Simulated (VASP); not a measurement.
All values below come from PBE GGA, VASP's PBE PAW potentials (set 64) (plane waves; VASP).

A VASP calculation is set up with these files.

### KPOINTS
```
Regular mesh
0
gamma
6 6 6
```

### INCAR
```
ALGO  =  Normal
EDIFF  =  1E-4
ENCUT  =  400
GGA  =  PE
ISIF  =  2
ISMEAR  =  0
LASPH  =  .TRUE.
LCHARG  =  .FALSE.
LREAL  =  .FALSE.
LWAVE  =  .FALSE.
NELM  =  100
PREC  =  Accurate
SIGMA  =  0.05
SYSTEM  =  Mg2Si
```

POSCAR:
```
Mg2Si
1
    0.0000000000     3.2385000000     3.2385000000
    3.2385000000     0.0000000000     3.2385000000
    3.2385000000     3.2385000000     0.0000000000
Mg Si
2 1
Direct
  0.2500000000   0.2500000000   0.2500000000
  0.7500000000   0.7500000000   0.7500000000
  0.0000000000   0.0000000000   0.0000000000
```

POTCAR, in this order: Mg Si (PBE.64 set). Program: vasp_std.

**Question.** Estimate the energy per atom (σ→0), pressure, band gap (on the k-mesh).

**Answer.** 
```yaml
energy per atom (σ→0): -2.954 eV/atom
band gap (on the k-mesh): 0.27 eV
pressure: -2.67 GPa
```

File OSZICAR:
```
...
DAV:   3    -0.942570575906E+01   -0.24549E+00   -0.24549E+00   336   0.984E+00
DAV:   4    -0.942668503477E+01   -0.97928E-03   -0.97928E-03   400   0.709E-01
DAV:   5    -0.942668679842E+01   -0.17637E-05   -0.17638E-05   344   0.245E-02    0.340E+00
DAV:   6    -0.892952049035E+01    0.49717E+00   -0.13004E+00   296   0.465E+00    0.187E+00
DAV:   7    -0.886375339882E+01    0.65767E-01   -0.39218E-01   336   0.278E+00    0.886E-01
DAV:   8    -0.886346507399E+01    0.28832E-03   -0.11592E-02   272   0.790E-01    0.228E-01
DAV:   9    -0.886345906631E+01    0.60077E-05   -0.17038E-04   344   0.998E-02
   1 F= -.88634591E+01 E0= -.88634587E+01  d E =-.689511E-06
```

The compound is Mg2Si in the antifluorite structure. The cell was not relaxed at this level. The run is one of a series of settings (EDIFF = 1E-4 against the base run), some of them coarse on purpose.
